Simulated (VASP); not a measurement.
# SmPd (P1) in VASP: single point with PBE

Aim: the single point of SmPd with PBE.

All numbers are computed with VASP 6.6.1; they aren't measurements. Logs are shortened: lines on timing, memory, paths and dates and some standing lists are left out, and cuts for length are marked.

**1. The cell of the first run**

The typed cell holds 2 atoms: a = 3.452 Å, b = 3.459 Å, c = 3.475 Å, α = 91.39°, β = 88.52°, γ = 90.80°.

**2. Single point, PBE, collinear spin, ferromagnetic start**

INCAR reads:

```
SYSTEM = SmPd
  ALGO = Normal
  EDIFF = 1E-6
  ENCUT = 630
  GGA = PE
  GGA_COMPAT = .False.
  ISIF = 2
  ISMEAR = -1
  ISPIN = 2
  LASPH = .True.
  LCHARG = .True.
  LELF = .True.
  LMAXMIX = 6
  LORBIT = 11
  LREAL = .False.
  LVHAR = .True.
  LWAVE = .False.
  MAGMOM = 0 -5.5
  NBANDS = 28
  NELM = 200
  PREC = Accurate
  SIGMA = 0.034
```

KPOINTS reads:

```
Automatic mesh
0
Gamma
  5 5 5
  0.5 0.5 0.5
```

POSCAR reads:

```
SmPd
1.0
    3.4517060000     -0.0237860000      0.0445060000
   -0.0237860000      3.4588890000     -0.0418750000
    0.0445060000     -0.0418750000      3.4740850000
Pd Sm
1 1
Direct
    0.9778420000      0.0464120000      0.9237540000
    0.4657260000      0.5264990000      0.5267690000
```

Potentials or basis: VASP PAW PBE potentials, release 64 (Pd_sv_GW, Sm).

Command:

```console
$ cat potpaw_PBE.64/Pd_sv_GW/POTCAR potpaw_PBE.64/Sm/POTCAR > POTCAR
$ mpirun -np 1 vasp_std > vasp.out
```

OUTCAR:

```text
SYSTEM = SmPd
   EDIFF = 1E-6
   ENCUT = 630
   GGA = PE
   ISIF = 2
   ISMEAR = -1
   ISPIN = 2
   LASPH = .True.
   LORBIT = 11
   LREAL = .False.
   NELM = 200
   PREC = Accurate

 ion  position               nearest neighbor table
   1  0.978  0.046  0.924-   2 2.72   2 2.80   2 2.85   2 2.86
   2  0.466  0.526  0.527-   1 2.72   1 2.80   1 2.85   1 2.86

  LATTYP: Found a triclinic cell.
 ALAT       =     4.8431889782
 B/A-ratio  =     0.7174244955
 C/A-ratio  =     1.0020037409
 COS(alpha) =     0.0010590924
 COS(beta)  =     0.5028128429
 COS(gamma) =     0.7001097507

  Lattice vectors:

 A1 = (   0.0207200000,   3.4170140000,   3.4322100000)
 A2 = (   0.0445060000,  -0.0418750000,   3.4740850000)
 A3 = (   3.4279200000,   3.4351030000,   0.0026310000)

Analysis of symmetry for initial positions (statically):
=====================================================================
 Subroutine PRICEL returns:
 Original cell was already a primitive cell.

 Routine SETGRP: Setting up the symmetry group for a
 triclinic supercell.

 Subroutine GETGRP returns: Found  1 space group operations
 (whereof  1 operations were pure point group operations)
 out of a pool of  2 trial point group operations.

The static configuration has the point symmetry C_1 .

Analysis of symmetry for dynamics (positions and initial velocities):
=====================================================================
 Subroutine PRICEL returns:
 Original cell was already a primitive cell.

 Routine SETGRP: Setting up the symmetry group for a
 triclinic supercell.

 Subroutine GETGRP returns: Found  1 space group operations
 (whereof  1 operations were pure point group operations)
 out of a pool of  2 trial point group operations.

The dynamic configuration has the point symmetry C_1 .

Analysis of structural, dynamic, and magnetic symmetry:
=====================================================================
 Subroutine PRICEL returns:
 Original cell was already a primitive cell.

 Routine SETGRP: Setting up the symmetry group for a
 triclinic supercell.

 Subroutine GETGRP returns: Found  1 space group operations
 (whereof  1 operations were pure point group operations)
 out of a pool of  2 trial point group operations.

The overall configuration has the point symmetry C_1 .

 Subroutine INISYM returns: Found  1 space group operations
 (whereof  1 operations are pure point group operations),
 and found     1 'primitive' translations

[... 115 lines left out ...]
  volume/ion in A,a.u.               =      20.73       139.90
  Fermi-wavevector in a.u.,A,eV,Ry     =   1.532319  2.895663 31.946489  2.348001
  Thomas-Fermi vector in A             =   2.639541
   LORBIT       =     11    0 simple, 1 ext, 2 COOP (PROOUT), +10 PAW based schemes
   GGA     = PE    functional components
   LHFCALC =     F    Hartree Fock is set to
   AEXX    =    0.0000 exact exchange contribution
   IVDW    =     0    specifies the selected vdW correction
   LEPSILON=     F    determine dielectric tensor
   LRPA    =     F    only Hartree local field effects (RPA)
 spin polarized calculation
  energy-cutoff  :      630.00
  volume of cell :       41.46
 maximum number of plane-waves:      1504
   NGX = 15   NGY = 15   NGZ = 15

 number of electron      34.0000004 magnetization      -5.7658950

 Free energy of the ion-electron system (eV)
  ---------------------------------------------------
  ext. energy  EPLUGINS =         0.00000000
  ---------------------------------------------------
  free energy    TOTEN  =       -14.02970311 eV

  energy without entropy =      -14.00049999  energy(sigma->0) =      -14.01510155

 E-fermi :   6.0573     XC(G=0): -11.7990

 val. band max:        6.0558750484   @ k =   0.5000   0.1000   0.5000
 cond. band min:       6.0667034175   @ k =   0.1000   0.5000   0.5000
 fundamental gap:      0.0108283691
 Fermi energy:         6.0573414730

 spin component 1

 k-point     1 :       0.1000    0.1000    0.1000
  band No.  band energies     occupation
      1     -78.6847      1.00000
      2     -44.4638      1.00000
      3     -44.4442      1.00000
      4     -44.3856      1.00000
      5     -31.2710      1.00000
      6     -11.3512      1.00000
[... 733 lines left out ...]
     27      14.4580      0.00000
     28      17.8792      0.00000

 [... further k-points ...]

 spin component 2

 k-point     1 :       0.1000    0.1000    0.1000
  band No.  band energies     occupation
      1     -78.6214      1.00000
      2     -44.3945      1.00000
      3     -44.3766      1.00000
      4     -44.3234      1.00000
      5     -33.8031      1.00000
      6     -13.2106      1.00000
[... 733 lines left out ...]
     27      13.4556      0.00000
     28      17.1240      0.00000

 [... further k-points ...]

------------------------ aborting loop because EDIFF is reached ----------------------------------------

  FORCE on cell =-STRESS in cart. coord.  units (eV):
  Direction    XX          YY          ZZ          XY          YZ          ZX
  --------------------------------------------------------------------------------------
  -------------------------------------------------------------------------------------
  Total        3.8199388      3.7793194      2.9181723      0.1733380     -0.0129725     -0.3026348
  in kB      147.6083469    146.0387496    112.7626945      6.6980499     -0.5012758    -11.6942754
  external PRESSURE =     135.4699304 kB  Pullay stress =       0.0000000 kB

 VOLUME and BASIS-vectors are now :
 -----------------------------------------------------------------------------
  energy-cutoff  :      630.00
  volume of cell :       41.46
      direct lattice vectors                 reciprocal lattice vectors
     3.451706000 -0.023786000  0.044506000     0.289772799  0.001948044 -0.003688757
    -0.023786000  3.458889000 -0.041875000     0.001948044  0.289165465  0.003460510
     0.044506000 -0.041875000  3.474085000    -0.003688757  0.003460510  0.287934544

 POSITION                                       TOTAL-FORCE (eV/Angst)
 -----------------------------------------------------------------------------------
      3.41523      0.09859      3.25078        -0.280607     -0.240226      1.367282
      1.61847      1.78797      1.82872         0.280607      0.240226     -1.367282
 -----------------------------------------------------------------------------------
    total drift:                               -0.000244     -0.000770     -0.000225

  FREE ENERGIE OF THE ION-ELECTRON SYSTEM (eV)
  ---------------------------------------------------
  free  energy   TOTEN  =       -14.0297031082 eV

  energy  without entropy=      -14.0004999907  energy(sigma->0) =      -14.01510155

 total charge

# of ion       s       p       d       f       tot
--------------------------------------------------
    1        2.248   6.017   7.507   0.004  15.776
    2        2.072   5.646   0.557   5.470  13.745
--------------------------------------------------
tot          4.320  11.663   8.064   5.475  29.521

 magnetization (x)

# of ion       s       p       d       f       tot
--------------------------------------------------
    1        0.011  -0.023   0.085  -0.001   0.072
    2        0.006   0.078  -0.118  -5.392  -5.426
--------------------------------------------------
tot          0.017   0.056  -0.032  -5.394  -5.354
```

OSZICAR:

```text
N       E                     dE             d eps       ncg     rms          rms(c)
DAV:   1     0.329124828129E+03    0.32912E+03   -0.16148E+04 10612   0.593E+03
DAV:   2     0.516455013850E+02   -0.27748E+03   -0.25245E+03  9040   0.879E+02
DAV:   3    -0.714647601845E+01   -0.58792E+02   -0.51699E+02 10380   0.218E+02
[... 13 lines left out ...]
DAV:  61    -0.140296965192E+02   -0.37962E-05   -0.47911E-05  9836   0.947E-02    0.113E-02
DAV:  62    -0.140296977095E+02   -0.11902E-05   -0.28724E-05  5556   0.762E-02    0.106E-02
DAV:  63    -0.140297004216E+02   -0.27121E-05   -0.71039E-05  7848   0.117E-01    0.877E-03
DAV:  64    -0.140297022456E+02   -0.18240E-05   -0.42305E-05  8256   0.909E-02    0.835E-03
DAV:  65    -0.140297031082E+02   -0.86265E-06   -0.95176E-06  4536   0.426E-02
   1 F= -.14029703E+02 E0= -.14015102E+02  d E =-.292031E-01  mag=    -5.7659
```

Run time: 16 min. Hardware: 1 thread of AMD EPYC 7R43 (Zen 3), shared host; peak memory 0.29 GiB.

Results:

```
Free energy                                           : -14.0297 eV
Pressure                                              : 13.5 GPa
Largest force                                         : 1.416 eV/Å
Net moment                                            : -5.77 μB per cell
Site moments                                          : Pd +0.07; Sm -5.43 μB
Valence electrons inside the program's atomic spheres : Pd 15.78; Sm 13.74
```

Forces on the atoms (eV/Å):
```
Pd  -0.281 -0.240  1.367
Sm   0.281  0.240 -1.367
```

Caveat: the k points lie up to 0.36 Å⁻¹ apart; the magnetic or orbital state may not be the lowest; spin-orbit coupling is left out, which moves the levels of the heavy elements; semilocal functionals describe open f shells poorly, which spoils levels, moments and volumes; forces of over 1 eV/Å act on the atoms, so gaps and moduli don't describe the material at rest. The state reached can hang on the start; a lower one may exist.
